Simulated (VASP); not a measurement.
OSZICAR of a VASP run on AlN (zinc blende):

OSZICAR:
```
       N       E                     dE             d eps       ncg     rms          rms(c)
DAV:   1     0.160055589149E+02    0.16006E+02   -0.44519E+03  2792   0.952E+02
DAV:   2    -0.164509868872E+02   -0.32457E+02   -0.31352E+02  3624   0.166E+02
DAV:   3    -0.171820040880E+02   -0.73102E+00   -0.73102E+00  3224   0.315E+01
DAV:   4    -0.171844438437E+02   -0.24398E-02   -0.24398E-02  4184   0.174E+00
DAV:   5    -0.171844487821E+02   -0.49384E-05   -0.49384E-05  3240   0.567E-02    0.851E+00
DAV:   6    -0.148576873374E+02    0.23268E+01   -0.13633E+01  3240   0.248E+01    0.289E+00
DAV:   7    -0.148493365560E+02    0.83508E-02   -0.10145E-01  2872   0.334E+00    0.195E+00
DAV:   8    -0.148434269244E+02    0.59096E-02   -0.19561E-02  3152   0.203E+00    0.405E-01
DAV:   9    -0.148430947425E+02    0.33218E-03   -0.88499E-04  4088   0.253E-01    0.205E-01
DAV:  10    -0.148432031132E+02   -0.10837E-03   -0.31497E-04  3056   0.152E-01    0.376E-02
DAV:  11    -0.148431997087E+02    0.34045E-05   -0.13704E-05  3360   0.305E-02    0.129E-02
DAV:  12    -0.148432000342E+02   -0.32551E-06   -0.10738E-06  3120   0.108E-02    0.342E-03
DAV:  13    -0.148432000530E+02   -0.18844E-07   -0.10535E-07  2624   0.291E-03
   1 F= -.14843200E+02 E0= -.14843200E+02  d E =-.156428E-15
```

Which electronic solver shows in the log?

It is blocked Davidson (ALGO = Normal, or the opening steps of other solvers). The INCAR had ALGO = Normal.

Can the final energy be trusted as converged?

The calculation finished and met its thresholds. It stopped with EDIFF = 1E-7, NELM = 100 (PBE GGA, plane waves, VASP's PBE PAW potentials (set 64)).

The compound is AlN in the zinc blende structure, a metastable form; wurtzite is the usual one. This cell was strained or had an atom moved on purpose.
